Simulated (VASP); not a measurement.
Consider the following.

```xyz
2
Lattice="4.0213 -2.1929 -0.0019 4.0213 2.1929 -0.0019 2.8271 0.0000 3.6038" Properties=species:S:1:pos:R:3 pbc="T T T"
Sb     2.5322     0.0000     0.8387
Sb     8.3374     0.0000     2.7613
```

Method: PBE GGA, VASP's PBE PAW potentials (set 64) (plane waves; VASP 6.6.1). Run with 480 eV cut-off, 8×8×8 Γ-centred mesh, Gaussian smearing of 0.050 eV, potentials Sb.

Unless said otherwise, spin-orbit coupling is left out, though it shifts the bands of the heavy elements here.

Each row applies one change to this cell, which was relaxed at other settings and keeps the small stress of the first row; at a fixed cut-off the stress holds a Pulay part, so it need not integrate to ΔE exactly. Stress is in GPa, positive when the cell is compressed.

```
change                                    ΔE (meV/atom)         σxx         σyy         σzz  largest shear component, with its sign (GPa)  largest force (eV/Å)
----------------------------------------  -------------  ----------  ----------  ----------  --------------------------------------------  --------------------
none                                                0.0        0.06       -0.02       -0.01                                          0.03                 0.009
atom 2 (Sb) moved by 0.150 Å along x         (withheld)  (withheld)  (withheld)  (withheld)                                    (withheld)            (withheld)
isotropic strain of -2.0 %                         19.6        3.14        3.77        3.70                                         -0.21                 0.311
atom 2 (Sb) moved by 0.050 Å along z                1.5       -0.03        0.41        0.32                                          0.56                 0.142
isotropic strain of -1.0 %                   (withheld)  (withheld)  (withheld)  (withheld)                                    (withheld)            (withheld)
atom 2 (Sb) moved by -0.025 Å along x               0.9       -0.36       -0.21       -0.23                                          0.05                 0.124
atom 1 (Sb) moved by 0.100 Å along x               10.5       -1.47       -0.89       -0.80                                          0.06                 0.379
biaxial strain of -0.5 % in the xy plane            0.6        0.55        0.56        0.44                                         -0.01                 0.043
```

Task: What belongs in the gaps?

Result: 
- atom 2 (Sb) moved by 0.150 Å along x, ΔE (meV/atom): 29.4
- atom 2 (Sb) moved by 0.150 Å along x, σxx: 2.81
- atom 2 (Sb) moved by 0.150 Å along x, σyy: 1.33
- atom 2 (Sb) moved by 0.150 Å along x, σzz: 1.92
- atom 2 (Sb) moved by 0.150 Å along x, largest shear component, with its sign (GPa): -0.66
- atom 2 (Sb) moved by 0.150 Å along x, largest force (eV/Å): 0.839
- isotropic strain of -1.0 %, ΔE (meV/atom): 4.8
- isotropic strain of -1.0 %, σxx: 1.48
- isotropic strain of -1.0 %, σyy: 1.75
- isotropic strain of -1.0 %, σzz: 1.72
- isotropic strain of -1.0 %, largest shear component, with its sign (GPa): -0.09
- isotropic strain of -1.0 %, largest force (eV/Å): 0.142

Failed runs are left out, and for metals the shear rows, which the mesh's noise covers.

The compound is Sb in the a7 structure.
